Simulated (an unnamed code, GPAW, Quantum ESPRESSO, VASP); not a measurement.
Code comparison for Rb2Te5 (C2/m, 7 atoms in the cell)

Self-consistent single point.

```
Rb2Te5
1.0
    5.86799    -4.63622     0.00000
    5.86799     4.63622     0.00000
   -2.63386     0.00000     5.17721
Rb Te
2 5
Cartesian
  2.04703   0.00000   3.32067
  7.05509   0.00000   1.85655
  0.00000   0.00000   0.00000
  4.95176  -2.43253   3.92930
  4.15036   2.43253   1.24792
  4.15036  -2.43253   1.24792
  4.95176   2.43253   3.92930
```

All programs got the same cell, k-point mesh and kind of occupations (in the unnamed code's words: kpoints.mp_grid.grid = 2 2 3; scf.occupations.method = fermi_dirac; scf.occupations.width = 0.05 eV); potentials, basis and cutoffs are each program's usual ones.

```csv
code,model,pressure (GPa),largest force (eV/Å),gap on the mesh (eV),cutoff
Quantum ESPRESSO,"LDA (PZ), GBRV 1.5 ultrasoft (LDA) pseudopotentials",-1.93,0.214,0.489,40 Ry
unnamed code,"LDA (PW92), default PAW files made with PBE",-1.99,0.140,0.499,420 eV
GPAW,"LDA (Perdew-Wang 92), GPAW PAW datasets LDA (gpaw-data 1.0.1)",-2.14,0.143,0.490,600 eV
VASP,"LDA (PZ), VASP's LDA PAW potentials (set 64)",-1.92,0.156,0.498,300 eV
```

Size of the force on each atom (eV/Å): Sizes of forces hide their directions.

```tsv
code	Rb1	Rb2	Te3	Te4	Te5	Te6	Te7
Quantum ESPRESSO	0.030	0.030	0.000	0.214	0.214	0.214	0.214
unnamed code	0.026	0.026	0.000	0.140	0.140	0.140	0.140
GPAW	0.027	0.027	0.000	0.143	0.143	0.143	0.143
VASP	0.025	0.025	0.000	0.156	0.156	0.156	0.156
```

Gaps are read on the mesh. Another mesh or the band path gives a smaller gap, so these values are not converged in the mesh.

The spread over the programs that give each value: pressure within 0.22 GPa; largest force within 0.074 eV/Å; gap on the mesh within 0.010 eV.

The starting cell comes from a database of computed structures (which also holds hypothetical and non-ambient phases and stackings), without a prior relaxation at this level. On the unnamed code's run: Spin-orbit coupling is off. Another mesh or the band path of this cell gives a smaller gap, so this value is not converged in the mesh.

Problem. Why do the programs differ, and what cannot be compared?

Solution. Differences of this kind can come from the potentials, where these differ, and from what each basis and cutoff leave unconverged. The valence holds different numbers of electrons (Quantum ESPRESSO 48, the unnamed code 98, GPAW 48, VASP 48). The zero of total energies and Fermi levels follows the potentials and each program's conventions, so they are not compared here. The unnamed code's pressure is given at a fixed set of plane waves, as the other plane-wave codes print theirs. The same LDA comes in different parametrisations, which differ slightly.

VASP's run is marked for a possible Pulay error in its stress at this cutoff; no cutoff test was made.

Left out of this page: ABINIT, CP2K, Elk, FLEUR and SIESTA (not drawn, or without a comparable value).

Keys are those of the unnamed code.
